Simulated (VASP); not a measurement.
## CeSb2Rh2: single point with PBE

The system is CeSb2Rh2.

```
Sb Ce Rh
1.0
     0.00000    4.45665    0.00000
     4.45665    0.00000    0.00000
     2.22832    2.22832   -5.05365
Sb Ce Rh
2 1 2
Cartesian
  2.2283 2.2283 -1.2634
  4.4566 4.4566 -3.7902
  0.0000 0.0000 0.0000
  2.2283 4.4566 -2.5268
  4.4566 2.2283 -2.5268
```

The cell was built by a generator and needn't be a form met in nature.

```
Program                : VASP 6.6.1
Task                   : single point
Functional             : PBE
Potentials or basis    : VASP PAW PBE potentials, release 64 (Sb, Ce, Rh_pv)
Cutoff                 : 520 eV
k mesh                 : 5 × 5 × 5
Occupations            : fermi-dirac, width 0.1 eV
Spin                   : no spin polarisation
Dipole correction      : no
Further INCAR settings : ALGO = Normal; EDIFF = 1e-06; NBANDS = 34
```

* Pressure: 12.3 GPa
* Largest force: 2.223 eV/Å
* Band gap on the k mesh: none (metal or under the smearing width)

Forces in eV/Å, atoms in the order of the input:
```
Sb   0.000  0.000 -2.223
Sb   0.000  0.000  2.223
Ce   0.000  0.000  0.000
Rh   0.000  0.000  0.000
Rh   0.000  0.000  0.000
```

Stress tensor (GPa, compression positive):
```
 7.65  0.00  0.00
 0.00  7.65  0.00
 0.00  0.00 21.66
```

Levels at points of the mesh, in eV from the Fermi level:
| k point | band 24 | band 25 | band 26 | band 27 | band 28 | band 29 |
| --- | --- | --- | --- | --- | --- | --- |
| (0.00, 0.00, 0.00) | -1.55 | -0.86 | -0.50 | -0.14 | -0.14 | 0.39 |

Run time: 100 s on 1 thread of Intel(R) Xeon(R) Platinum 8259CL CPU @ 2.50GHz (Skylake/Cascade Lake) (shared host), peak memory 0.28 GiB.

Caveat: without U or exact exchange the f levels are misplaced, which can close gaps and shift moments and volumes; forces of over 1 eV/Å show positions far from the minimum, so gaps and moduli don't describe the material at rest. Spin polarisation is off, so any magnetic state and its effect on volume and gap are missing.
